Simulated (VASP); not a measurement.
All values below come from TPSS meta-GGA, VASP's PBE PAW potentials (set 64) (plane waves; VASP).

The input files of a VASP run:

File POSCAR:
```
ZnSe
2.9095340
  0.0000000000   1.0000000163   1.0000000163
  1.0000000163   0.0000000000   1.0000000163
  1.0000000163   1.0000000163   0.0000000000
Zn Se
1 1
direct
  0.0000000000   0.0000000000   0.0000000000
  0.2500000000   0.2500000000   0.2500000000
```

### KPOINTS
```
Regular mesh
0
Gamma
 8 8 8
0 0 0
```

**INCAR**
```
LWAVE = F
LMAXMIX = 4
LCHARG = F
SIGMA = 0.05   # width (eV)
ISIF = 2   # forces and stress, cell fixed
ALGO = Normal   # blocked Davidson
ISMEAR = 0
PREC = Accurate
METAGGA = TPSS
ENCUT = 520   # plane-wave cut-off (eV)
LASPH = T   # aspherical one-centre terms
LMIXTAU = T
LREAL = F   # projection in real space or not
EDIFF = 1E-7
NELM = 100   # most electronic steps
SYSTEM = ZnSe
```

POTCAR, in this order: Zn Se (PBE.64 set). Program: vasp_std.

The resulting files:

### OUTCAR
```
 ion  position               nearest neighbor table
   1  0.000  0.000  0.000-   2 2.52   2 2.52   2 2.52   2 2.52
   2  0.250  0.250  0.250-   1 2.52   1 2.52   1 2.52   1 2.52
  LATTYP: Found a face centered cubic cell.
 ALAT       =     5.8190680950
 Subroutine PRICEL returns:
 Original cell was already a primitive cell.
 Subroutine GETGRP returns: Found 24 space group operations
The static configuration has the point symmetry T_d .
The dynamic configuration has the point symmetry T_d .
 Subroutine INISYM returns: Found 24 space group operations
 Subroutine IBZKPT returns following result:
 Found     29 irreducible k-points:

 Following reciprocal coordinates:
            Coordinates               Weight
  0.000000  0.000000  0.000000      1.000000
  0.125000  0.000000  0.000000      8.000000
  0.250000  0.000000  0.000000      8.000000
  0.375000  0.000000  0.000000      8.000000
  0.500000  0.000000  0.000000      4.000000
  0.125000  0.125000  0.000000      6.000000
  0.250000  0.125000  0.000000     24.000000
  0.375000  0.125000  0.000000     24.000000
  0.500000  0.125000  0.000000     24.000000
 -0.375000  0.125000  0.000000     24.000000
 -0.250000  0.125000  0.000000     24.000000
 -0.125000  0.125000  0.000000     12.000000
  0.250000  0.250000  0.000000      6.000000
  0.375000  0.250000  0.000000     24.000000
  0.500000  0.250000  0.000000     24.000000
 -0.375000  0.250000  0.000000     24.000000
 -0.250000  0.250000  0.000000     12.000000
  0.375000  0.375000  0.000000      6.000000
  0.500000  0.375000  0.000000     24.000000
 -0.375000  0.375000  0.000000     12.000000
  0.500000  0.500000  0.000000      3.000000
  0.375000  0.250000  0.125000     24.000000
  0.500000  0.250000  0.125000     48.000000
 -0.375000  0.250000  0.125000     24.000000
  0.500000  0.375000  0.125000     24.000000
 -0.375000  0.375000  0.125000     48.000000
 -0.250000  0.375000  0.125000     24.000000
 -0.375000  0.500000  0.125000     12.000000
 -0.250000  0.500000  0.250000      6.000000
   k-points           NKPTS =     29   k-points in BZ     NKDIM =     29   number of bands    NBANDS=     13
   number of dos      NEDOS =    301   number of ions     NIONS =      2
   total plane-waves  NPLWV =  32768
   dimension x,y,z NGX =    32 NGY =   32 NGZ =   32
   dimension x,y,z NGXF=    64 NGYF=   64 NGZF=   64
   ions per type =               1   1
   PREC   = accura    normal or accurate (medium, high low for compatibility)
   ISTART =      0    job   : 0-new  1-cont  2-samecut
   ICHARG =      2    charge: 1-file 2-atom 10-const
   ISPIN  =      1    spin polarized calculation?
   LNONCOLLINEAR =      F non collinear calculations
   LSORBIT =      F    spin-orbit coupling
   INIWAV =      1    electr: 0-lowe 1-rand  2-diag
   ENCUT  =  520.0 eV  38.22 Ry    6.18 a.u.   7.65  7.65  7.65*2*pi/ulx,y,z
   NELM   =    100;   NELMIN=  2; NELMDL= -5     # of ELM steps
   EDIFF  = 0.1E-06   stopping-criterion for ELM
   LREAL  =      F    real-space projection
   NLSPLINE    = F    spline interpolate recip. space projectors
   LMAXMIX     =    4 max onsite mixed and CHGCAR
   VOSKOWN=      0    Vosko Wilk Nusair interpolation
   EDIFFG = 0.1E-05   stopping-criterion for IOM
   NSW    =      0    number of steps for IOM
   NBLOCK =      1;   KBLOCK =      1    inner block; outer block
   IBRION =     -1    ionic relax: 0-MD 1-quasi-New 2-CG
   NFREE  =      0    steps in history (QN), initial steepest desc. (CG)
   ISIF   =      2    stress and relaxation
   ISYM   =      2    0-nonsym 1-usesym 2-fastsym
   TEIN   =    0.0    initial temperature
   TEBEG  =    0.0;   TEEND  =   0.0 temperature during run
   SMASS  =  -3.00    Nose mass-parameter (am)
...
```

### OSZICAR
```
       N       E                     dE             d eps       ncg     rms          rms(c)
DAV:   1     0.679140221376E+02    0.67914E+02   -0.91550E+03   754   0.160E+03
DAV:   2    -0.180697950428E+02   -0.85984E+02   -0.81668E+02   784   0.275E+02
DAV:   3    -0.238008741921E+02   -0.57311E+01   -0.56957E+01   949   0.721E+01
DAV:   4    -0.238632174058E+02   -0.62343E-01   -0.62318E-01   804   0.786E+00
DAV:   5    -0.238635651954E+02   -0.34779E-03   -0.34778E-03   939   0.594E-01    0.437E+00
DAV:   6    -0.220936971967E+02    0.17699E+01   -0.35947E+00   759   0.423E+01    0.301E+00
DAV:   7    -0.221195430101E+02   -0.25846E-01   -0.47311E-01  1024   0.799E+00    0.187E+00
DAV:   8    -0.219764721193E+02    0.14307E+00   -0.23827E-01   759   0.868E+00    0.781E-01
DAV:   9    -0.221606760057E+02   -0.18420E+00   -0.11984E-01   874   0.657E+00    0.259E-01
DAV:  10    -0.221527596669E+02    0.79163E-02   -0.36872E-02   764   0.185E+00    0.140E-01
DAV:  11    -0.221555271529E+02   -0.27675E-02   -0.18824E-03  1010   0.646E-01    0.724E-02
DAV:  12    -0.221518597598E+02    0.36674E-02   -0.68964E-04   769   0.427E-01    0.771E-02
DAV:  13    -0.221560084992E+02   -0.41487E-02   -0.21827E-03   754   0.639E-01    0.540E-02
DAV:  14    -0.221562583692E+02   -0.24987E-03   -0.17164E-04   864   0.196E-01    0.441E-02
DAV:  15    -0.221564091636E+02   -0.15079E-03   -0.92838E-05   759   0.950E-02    0.248E-02
DAV:  16    -0.221564726015E+02   -0.63438E-04   -0.21076E-04   769   0.112E-01    0.102E-02
DAV:  17    -0.221564806420E+02   -0.80404E-05   -0.12500E-05   849   0.550E-02    0.765E-03
DAV:  18    -0.221564840389E+02   -0.33970E-05   -0.59755E-06   759   0.368E-02    0.162E-03
DAV:  19    -0.221564855333E+02   -0.14944E-05   -0.10204E-06   754   0.129E-02    0.128E-03
DAV:  20    -0.221564860213E+02   -0.48804E-06   -0.10132E-07   635   0.548E-03    0.508E-04
DAV:  21    -0.221564859533E+02    0.68019E-07   -0.52372E-08   522   0.236E-03
   1 F= -.22156486E+02 E0= -.22156486E+02  d E =-.160487E-16
```

File OUTCAR:
```
------------------------ aborting loop because EDIFF is reached ----------------------------------------
  FORCE on cell =-STRESS in cart. coord.  units (eV):
  Direction    XX          YY          ZZ          XY          YZ          ZX
  --------------------------------------------------------------------------------------
  Total       -0.9041436     -0.9041436     -0.9041436     -0.0000000      0.0000000     -0.0000000
  in kB      -29.4067925    -29.4067925    -29.4067925     -0.0000000      0.0000000     -0.0000000
  external PRESSURE =     -29.4067925 kB  Pullay stress =       0.0000000 kB
  volume of cell :       49.26
      direct lattice vectors                 reciprocal lattice vectors
     0.000000000  2.909534048  2.909534048    -0.171848822  0.171848822  0.171848822
     2.909534048  0.000000000  2.909534048     0.171848822 -0.171848822  0.171848822
     2.909534048  2.909534048  0.000000000     0.171848822  0.171848822 -0.171848822
  FREE ENERGIE OF THE ION-ELECTRON SYSTEM (eV)
  ---------------------------------------------------
  free  energy   TOTEN  =       -22.1564859533 eV

  energy  without entropy=      -22.1564859533  energy(sigma->0) =      -22.15648595
```
(Selected blocks of OUTCAR.)

The compound is ZnSe in the zinc blende structure. This cell is one point of a volume scan, at 1.06 of the reference volume.
